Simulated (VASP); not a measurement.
Given:

```
CELL_PARAMETERS angstrom
      4.55356     0.00000     0.00000
      0.00000     4.55356     0.00000
      0.00000     0.00000     2.92366
ATOMIC_POSITIONS crystal
  Ti 0.00000 0.00000 0.00000
  Ti 0.50000 0.50000 0.50000
  O  0.30400 0.30400 0.00000
  O  0.80400 0.19600 0.50000
  O  0.19600 0.80400 0.50000
  O  0.69600 0.69600 0.00000
```

Computed with LDA (Ceperley-Alder, Perdew-Zunger), VASP's LDA PAW potentials (set 64) (plane waves; VASP). Numerical set-up: 600 eV cut-off, 8×8×10 Γ-centred mesh, Gaussian smearing of 0.050 eV, potentials Ti_sv O.

Each row applies one change to this cell, which was relaxed at other settings and keeps the small stress of the first row; at a fixed cut-off the stress holds a Pulay part, so it need not integrate to ΔE exactly. Stress is in GPa, positive when the cell is compressed; gaps are those on the k-mesh, and 0.00 means metallic.

| change | ΔE (meV/atom) | σxx | σyy | σzz | largest shear component, with its sign (GPa) | largest force (eV/Å) | gap (eV) |
|---|---|---|---|---|---|---|---|
| none | 0.0 | -0.19 | -0.19 | -0.35 | 0.00 | 0.015 | 1.82 |
| isotropic strain of +0.5 % with the ions relaxed | 1.6 | -3.54 | -3.54 | -4.62 | 0.00 | 0.000 | 1.80 |
| isotropic strain of -0.5 % with the ions relaxed | 2.0 | 3.34 | 3.34 | 4.07 | 0.00 | 0.001 | 1.83 |
| isotropic strain of +1.0 % with the ions relaxed | … | … | … | … | … | … | … |
| isotropic strain of -1.0 % with the ions relaxed | 7.7 | 7.22 | 7.22 | 8.83 | 0.00 | 0.000 | 1.84 |
| isotropic strain of +1.5 % with the ions relaxed | … | … | … | … | … | … | … |
| isotropic strain of -1.5 % with the ions relaxed | 17.4 | 11.40 | 11.40 | 13.90 | 0.00 | 0.000 | 1.86 |
| isotropic strain of +2.0 % with the ions relaxed | 25.7 | -11.92 | -11.92 | -15.78 | 0.00 | 0.000 | 1.77 |
| isotropic strain of -2.0 % with the ions relaxed | 31.2 | 15.89 | 15.89 | 19.29 | 0.00 | 0.000 | 1.88 |
| isotropic strain of +2.5 % with the ions relaxed | 39.7 | -14.24 | -14.24 | -19.06 | 0.00 | 0.001 | 1.76 |
| isotropic strain of -2.5 % with the ions relaxed | 49.4 | 20.72 | 20.72 | 25.02 | 0.00 | 0.000 | 1.89 |
| isotropic strain of +3.0 % with the ions relaxed | 56.3 | -16.34 | -16.34 | -22.16 | 0.00 | 0.000 | 1.76 |
| isotropic strain of -3.0 % with the ions relaxed | 72.1 | 25.90 | 25.90 | 31.11 | 0.00 | 0.000 | 1.91 |

What belongs in the gaps?

- isotropic strain of +1.5 % with the ions relaxed, ΔE (meV/atom): 14.6
- isotropic strain of +1.5 % with the ions relaxed, σxx: -9.38
- isotropic strain of +1.5 % with the ions relaxed, σyy: -9.38
- isotropic strain of +1.5 % with the ions relaxed, σzz: -12.29
- isotropic strain of +1.5 % with the ions relaxed, largest shear component, with its sign (GPa): 0.00
- isotropic strain of +1.5 % with the ions relaxed, largest force (eV/Å): 0.000
- isotropic strain of +1.5 % with the ions relaxed, gap (eV): 1.78
- isotropic strain of +1.0 % with the ions relaxed, ΔE (meV/atom): 6.5
- isotropic strain of +1.0 % with the ions relaxed, σxx: -6.59
- isotropic strain of +1.0 % with the ions relaxed, σyy: -6.59
- isotropic strain of +1.0 % with the ions relaxed, σzz: -8.57
- isotropic strain of +1.0 % with the ions relaxed, largest shear component, with its sign (GPa): 0.00
- isotropic strain of +1.0 % with the ions relaxed, largest force (eV/Å): 0.001
- isotropic strain of +1.0 % with the ions relaxed, gap (eV): 1.79

Failed runs are left out, and for metals the shear rows, which the mesh's noise covers.

The compound is TiO2 in the rutile structure. The ions were relaxed within the rutile symmetry (P4₂/mnm); expansion softens a polar mode of rutile, so the stretched cells need not be true minima.
